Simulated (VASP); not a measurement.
# A VASP study of CdSnSe2 (r2SCAN + D4): structure first, properties next

Wanted: the relaxed cell of CdSnSe2 and its properties. The steps: rough relaxation of the start cell, relaxing cell and atoms (r2SCAN + D4), density, ELF and potential (r2SCAN + D4), band structure (r2SCAN + D4), density of states (r2SCAN + D4), volume scan with r2SCAN + D4, fit for r2SCAN + D4, bands along the symmetry lines (r2SCAN) and vibrations at Γ (r2SCAN + D4). The cell is invented: it takes the structure of a Materials Project entry for SnPbSe2 (space group 166 there), with some of its atoms replaced by other elements, volume scaled by an estimate. It may not be a known or stable phase.

Calculated with VASP 6.6.1; r2SCAN with D4; plane waves and PAW (Sn_d, Cd, Se), in the first sound run; inputs show where later runs differ.

## (1) The starting structure

Before any relaxation, the start is as follows. Symmetry: R-3m, No. 166, trigonal system. Conventional cell: a = 4.198 Å, b = 4.198 Å, c = 20.565 Å, α = 90.00°, β = 90.00°, γ = 120.00°. Sn has 6 Se at 2.94 Å nearest. Nearest to Cd lie 6 Se at 3.00 Å. Se has 3 Sn at 2.94 Å and 3 Cd at 3.00 Å nearest. It derives from SnPbSe2. it takes the structure of a Materials Project entry for SnPbSe2 (space group 166 there), with some of its atoms replaced by other elements, volume scaled by an estimate. Farther neighbours and most contacts between anions are not listed.

## (2) Rough relaxation of the start cell

The start is only an estimate, so a cheap relaxation brings it near a minimum before any careful run. r2SCAN adds the kinetic-energy density, costs more than a GGA and is run with LASPH. A dispersion term adds the long-range attraction that semilocal functionals lack. D4 lets the coefficients depend on atomic charges too.

Contents of INCAR:

```
SYSTEM = CdSnSe2
PREC = Normal
ENCUT = 400
EDIFF = 1E-05
NELM = 60
ISMEAR = -1
SIGMA = 0.05
LREAL = .FALSE.
ALGO = Normal
METAGGA = R2SCAN
IVDW = 13
VDW_S6 = 1
VDW_S8 = 0.6018749
VDW_A1 = 0.51559235
VDW_A2 = 5.77342911
LASPH = .TRUE.
NBANDS = 25
LORBIT = 11
LWAVE = .FALSE.
LCHARG = .FALSE.
KPAR = 2
IBRION = 2
NSW = 40
ISIF = 3
EDIFFG = -0.04
```

Contents of POSCAR:

```
CdSnSe2
1.0
    2.0992120000      1.2119810000      6.8549940000
   -2.0992120000      1.2119810000      6.8549940000
    0.0000000000     -2.4239610000      6.8549940000
Sn Cd Se
1 1 2
Direct
    0.5000000000      0.5000000000      0.5000000000
    0.0000000000      0.0000000000      0.0000000000
    0.7525598000      0.7525598000      0.7525598000
    0.2474402000      0.2474402000      0.2474402000
```

Contents of KPOINTS:

```
Automatic mesh
0
Gamma
5 5 5
0 0 0
```

Potentials, in the order of the species: Sn_d, Cd and Se (PBE family, release 64).

The run is started by

```bash
mpirun -np 2 vasp_std
```

Log:

```text
[banner, memory and clock lines left out]
running    2 mpi-ranks, on    1 nodes
 distrk:  each k-point on    1 cores,    2 groups
 distr:  one band on    1 cores,    1 groups

 POSCAR found type information on POSCAR SnCdSe
 POSCAR found :  3 types and       4 ions
|                                                                             |
|               ----> ADVICE to this user running VASP <----                  |
|                                                                             |
|     You enforced a specific xc type in the INCAR file but a different       |
|     [... a line on the potential file left out ...]
|     I HOPE YOU KNOW WHAT YOU ARE DOING!                                     |
|                                                                             |

 LDA part: xc-table for (None), standard interpolation
 POSCAR, INCAR and KPOINTS ok, starting setup
 FFT: planning ... GRIDC
 FFT: planning ... GRID_SOFT
 FFT: planning ... GRID
 WAVECAR not read
 entering main loop
       N       E                     dE             d eps       ncg     rms          rms(c)
DAV:   1     0.230483131042E+03    0.23048E+03   -0.16376E+04   974   0.147E+03
DAV:   2    -0.531898524138E+02   -0.28367E+03   -0.27643E+03  1022   0.407E+02
DAV:   3    -0.828115630252E+02   -0.29622E+02   -0.29114E+02  1207   0.125E+02
DAV:   4    -0.836574958810E+02   -0.84593E+00   -0.84451E+00  1006   0.224E+01
DAV:   5    -0.836750278472E+02   -0.17532E-01   -0.17529E-01  1278   0.343E+00    0.541E+00
DAV:   6    -0.752947403591E+02    0.83803E+01   -0.48430E+00  1022   0.260E+01    0.701E+00
DAV:   7    -0.752590782765E+02    0.35662E-01   -0.40888E-01  1130   0.460E+00    0.440E+00
DAV:   8    -0.752809993954E+02   -0.21921E-01   -0.14093E-01  1087   0.317E+00    0.112E+00
DAV:   9    -0.752912995866E+02   -0.10300E-01   -0.26676E-02  1176   0.115E+00    0.269E-01
DAV:  10    -0.752910164934E+02    0.28309E-03   -0.58583E-03   990   0.589E-01    0.163E-01
DAV:  11    -0.752910507164E+02   -0.34223E-04   -0.62618E-04  1044   0.253E-01    0.449E-02
DAV:  12    -0.752910900700E+02   -0.39354E-04   -0.52415E-05  1125   0.556E-02    0.240E-02
DAV:  13    -0.752910918447E+02   -0.17747E-05   -0.93136E-06   698   0.274E-02
   1 F= -.75817829E+02 E0= -.75816435E+02  d E =-.758178E+02
 curvature:   0.00 expect dE= 0.000E+00 dE for cont linesearch  0.000E+00
 trial: gam= 0.00000 g(F)=  0.968E-01 g(S)=  0.947E-01 ort = 0.000E+00 (trialstep = 0.100E+01)
 search vector abs. value=  0.191E+00
 bond charge predicted
       N       E                     dE             d eps       ncg     rms          rms(c)
DAV:   1    -0.763946707824E+02   -0.11036E+01   -0.28346E+01  1123   0.555E+01    0.651E+00
DAV:   2    -0.755300840091E+02    0.86459E+00   -0.24345E+00  1180   0.197E+01    0.251E+00
DAV:   3    -0.754051177839E+02    0.12497E+00   -0.35285E-01  1134   0.653E+00    0.159E+00
DAV:   4    -0.753913126058E+02    0.13805E-01   -0.42456E-02  1281   0.197E+00    0.287E-01
DAV:   5    -0.753909569571E+02    0.35565E-03   -0.23986E-03  1098   0.473E-01    0.197E-01
DAV:   6    -0.753910061788E+02   -0.49222E-04   -0.49957E-04  1168   0.164E-01    0.500E-02
DAV:   7    -0.753910150983E+02   -0.89195E-05   -0.36300E-05  1020   0.586E-02
   2 F= -.75946586E+02 E0= -.75945524E+02  d E =-.128756E+00
[...]
3 F= -.75957630E+02 E0= -.75956565E+02  d E =-.139801E+00
[...]
4 F= -.76035875E+02 E0= -.76035555E+02  d E =-.782450E-01
[...]
5 F= -.76043679E+02 E0= -.76043467E+02  d E =-.860485E-01
[...]
6 F= -.76047617E+02 E0= -.76047462E+02  d E =-.393831E-02
[...]
7 F= -.76048815E+02 E0= -.76048643E+02  d E =-.513578E-02
[...]
8 F= -.76048816E+02 E0= -.76048645E+02  d E =-.513691E-02
 curvature:  -0.48 expect dE=-0.420E-03 dE for cont linesearch -0.136E-06
 trial: gam= 0.03661 g(F)=  0.147E-03 g(S)=  0.729E-03 ort = 0.676E-04 (trialstep = 0.106E+01)
 search vector abs. value=  0.902E-03
 bond charge predicted
       N       E                     dE             d eps       ncg     rms          rms(c)
DAV:   1    -0.754990090606E+02   -0.20388E-02   -0.96259E-02   984   0.211E+00    0.236E-01
DAV:   2    -0.754982147471E+02    0.79431E-03   -0.22123E-03  1238   0.474E-01    0.143E-01
DAV:   3    -0.754977811133E+02    0.43363E-03   -0.37178E-04  1010   0.308E-01    0.272E-02
DAV:   4    -0.754977884739E+02   -0.73606E-05   -0.77575E-05  1118   0.761E-02
   9 F= -.76049567E+02 E0= -.76049400E+02  d E =-.751007E-03
 trial-energy change:   -0.000751  1 .order   -0.000774   -0.000931   -0.000617
 step:   3.1462(harm=  3.1462)  dis= 0.00490  next Energy=   -76.050197 (dE=-0.138E-02)
 reached required accuracy - stopping structural energy minimisation
```

Run time: 2.9 min. Hardware: 2 MPI ranks of Intel Xeon 6975P-C (Granite Rapids), shared host; peak memory 0.48 GiB.

Lines that name or quote the potential files are left out of all logs, and their timing lines are given in words.

Parts of OUTCAR (step 2):

```text
ion  position               nearest neighbor table
   1  0.500  0.500  0.500-   4 2.94   3 2.94   4 2.94   4 2.94   3 2.94   3 2.94
   2  0.000  0.000  0.000-   3 3.00   4 3.00   3 3.00   3 3.00   4 3.00   4 3.00
   3  0.753  0.753  0.753-   1 2.94   1 2.94   1 2.94   2 3.00   2 3.00   2 3.00
   4  0.247  0.247  0.247-   1 2.94   1 2.94   1 2.94   2 3.00   2 3.00   2 3.00

  LATTYP: Found a trigonal (rhomboedric) cell.
 ALAT       =     7.2709374709
 COS(alpha) =     0.8332899377

 Subroutine GETGRP returns: Found 12 space group operations
 (whereof 12 operations were pure point group operations)

The static configuration has the point symmetry D_3d.

 Found     19 irreducible k-points:

   k-points           NKPTS =     19   k-points in BZ     NKDIM =     19   number of bands    NBANDS=     25

   dimension x,y,z NGX =    36 NGY =   36 NGZ =   36
   dimension x,y,z NGXF=    72 NGYF=   72 NGZF=   72

   ENCUT  =  400.0 eV  29.40 Ry    5.42 a.u.  11.86 11.86 11.86*2*pi/ulx,y,z

   NELECT =      38.0000    total number of electrons

 k-points in reciprocal lattice and weights: Automatic mesh
   0.00000000  0.00000000  0.00000000       0.008
   0.20000000 -0.00000000 -0.00000000       0.048
   0.40000000 -0.00000000  0.00000000       0.048
   0.20000000  0.20000000 -0.00000000       0.048
   0.40000000  0.20000000 -0.00000000       0.096
  -0.40000000  0.20000000  0.00000000       0.096
  -0.20000000  0.20000000  0.00000000       0.048
   0.40000000  0.40000000  0.00000000       0.048
  -0.40000000  0.40000000  0.00000000       0.048
[...]
0.40000000  0.40000000  0.40000000       0.016
  -0.40000000  0.40000000  0.40000000       0.048

 average (electrostatic) potential at core
       1-108.3080       2 -42.8901       3 -58.0702       4 -58.0702

 E-fermi :   4.7702

 k-point     1 :       0.0000    0.0000    0.0000
  band No.  band energies     occupation
    ...
     15       2.4490      2.00000
     16       2.4490      2.00000
     17       2.5159      2.00000
     18       2.8905      2.00000
     19       2.8905      2.00000
     20       5.7814      0.00000
     21       6.9079      0.00000
     22       6.9079      0.00000
     23       7.9681      0.00000
     24      11.3960      0.00000
    ...

 k-point     2 :       0.2000   -0.0000   -0.0000
  band No.  band energies     occupation
    ...
     15       0.9430      2.00000
     16       2.1924      2.00000
     17       2.3783      2.00000
     18       2.4563      2.00000
     19       4.1296      1.99999
     20       5.6901      0.00000
     21       7.2682      0.00000
     22       7.6667      0.00000
     23       8.6228      0.00000
     24       9.9531      0.00000
    ...

 k-point     3 :       0.4000   -0.0000    0.0000
  band No.  band energies     occupation
    ...
     15       0.0319      2.00000
     16       1.6841      2.00000
     17       1.7659      2.00000
     18       1.8216      2.00000
     19       3.3583      2.00000
     20       5.0350      0.00998
     21       7.9374      0.00000
     22       8.3447      0.00000
     23       9.0742      0.00000
     24      10.0535      0.00000
    ...

  DFT-D4 for vdW energy calculation

  Edisp (eV):   -0.55178

  Total      -0.09689    -0.09689     0.09891     0.00000     0.00000    -0.00000
  in kB      -1.55910    -1.55910     1.59157     0.00000     0.00000    -0.00000
  external pressure =       -0.51 kB  Pullay stress =        0.00 kB

  energy-cutoff  :      400.00
  volume of cell :       99.57
      direct lattice vectors                 reciprocal lattice vectors
     2.081945861  1.202012374  6.631014582     0.240159943  0.138656402  0.050268822
    -2.081945861  1.202012374  6.631014582    -0.240159943  0.138656402  0.050268822
    -0.000000000 -2.404023791  6.631014588     0.000000000 -0.277312804  0.050268842

 POSITION                                       TOTAL-FORCE (eV/Angst)
 -----------------------------------------------------------------------------------
     -0.00000      0.00000      9.94652         0.000000     -0.000000     -0.000000
     -0.00000     -0.00000      0.00000         0.000000     -0.000000     -0.000000
     -0.00000      0.00000     14.80769         0.000000     -0.000000     -0.028785
     -0.00000      0.00000      5.08536        -0.000000      0.000000      0.028785
 -----------------------------------------------------------------------------------
    total drift:                                0.000000      0.000000      0.000000

  FREE ENERGIE OF THE ION-ELECTRON SYSTEM (eV)
  ---------------------------------------------------
  free  energy   TOTEN  =       -76.0495667255 eV

  energy  without entropy=      -76.0492339586  energy(sigma->0) =      -76.04940034

 reached required accuracy - stopping structural energy minimisation

 total charge
# of ion       s       p       d       tot
------------------------------------------
    1        1.391   0.658   9.992  12.041
    2        0.385   0.234   9.586  10.205
    3        1.461   2.396   0.023   3.879
    4        1.461   2.396   0.023   3.879
--------------------------------------------------
tot          4.698   5.683  19.624  30.005

[... 3 further parts left out ...]
```

CONTCAR:

```
CdSnSe2
   1.00000000000000
     2.0819458607709769    1.2020123740094790    6.6310145820857054
    -2.0819458607709769    1.2020123740094790    6.6310145820857054
    -0.0000000000000000   -2.4040237911427851    6.6310145881577247
  Sn              Cd              Se
     1     1     2
Direct
     0.5000000000000000    0.5000000000000000    0.5000000000000000
     0.0000000000000000    0.0000000000000000    0.0000000000000000
     0.7443651323685740    0.7443651323685740    0.7443651323942873
     0.2556348676314258    0.2556348676314258    0.2556348676057126
```

The gap is read on the k-mesh alone, so it is an upper bound where the band edges lie off the mesh. This relaxation is a rough one on cheap settings, only to bring the start near its minimum. The PAW data sets were made with PBE, which is usual practice but a small mismatch for other functionals. The run keeps the 12 symmetry operations of its start, so it cannot find a distortion of lower symmetry.

Step by step:

```tsv
step	energy less that of the first step (eV)	largest force (eV/Å)	pressure (GPa)	volume (Å³)
1	0.0000	1.0015	-2.40	104.64
2	-0.1288	0.8248	0.58	98.82
3	-0.1398	0.7074	2.36	96.26
4	-0.2180	0.1885	1.31	97.50
5	-0.2258	0.0206	0.97	98.01
6	-0.2298	0.0641	-0.46	100.26
7	-0.2310	0.0380	-0.01	99.52
8	-0.2310	0.0390	-0.03	99.55
9	-0.2317	0.0288	-0.05	99.57
```

```tsv
conventional cell, symmetrised	before	after	change
a (Å)	4.198	4.164	-0.8 %
b (Å)	4.198	4.164	-0.8 %
c (Å)	20.565	19.893	-3.3 %
volume (Å³/atom)	26.16	24.89	-4.9 %
```

The atoms that moved most (Å, as changes of fractional coordinates times the final cell):

```tsv
atom	dx	dy	dz	length
Se4	0.000	0.000	0.163	0.163
Se3	0.000	0.000	-0.163	0.163
```

Final coordinates:

```xyz
4
Lattice="2.0819 1.2020 6.6310 -2.0819 1.2020 6.6310 0.0000 -2.4040 6.6310" Properties=species:S:1:pos:R:3 pbc="T T T"
Sn    0.0000    0.0000    9.9465
Cd    0.0000    0.0000    0.0000
Se    0.0000    0.0000   14.8077
Se    0.0000    0.0000    5.0854
```

This step gave:

```yaml
electrons: 38
bands: 25
irreducible_k_points: 19
symmetry_operations: 12
free_energy_toten: -76.0496 eV
energy_at_zero_smearing: -76.0494 eV
fermi_energy: 4.770 eV
pressure: -0.05089 GPa
metallic: no
valence_top_at_k: -0.2, 0.2, 0
conduction_bottom_at_k: 0.4, 0, 0
least_direct_gap_at_k: 0.4, 0.4, 0.4
scf_cycles_over_all_ionic_steps: 57
gap_on_the_k_mesh: 0.5297 eV
least_direct_gap_on_the_k_mesh: 0.9635 eV
```

It ends with a largest force of 0.029 eV/Å and a pressure of -0.05 GPa.

(Continued in part 2 of 6.)

[Lines on the potential files, build, host, timing and source positions are cut from VASP's logs without a mark.]

[Logs are printed without paths, hosts, clocks, repeated set-up lines and the standing remarks that a program may print on its own settings, such as how far it seeks lower states.]

[Hosts, paths, dates, database ids (printed as entryN), source tags and the programs' standing remarks are cut or masked in the printed files.]

[A measured line is paired with the nearest computed mode of its activity, which favours agreement.]

[In band tables of VASP the shares of atoms and orbitals are scaled to a sum of 1 inside the atoms' spheres.]
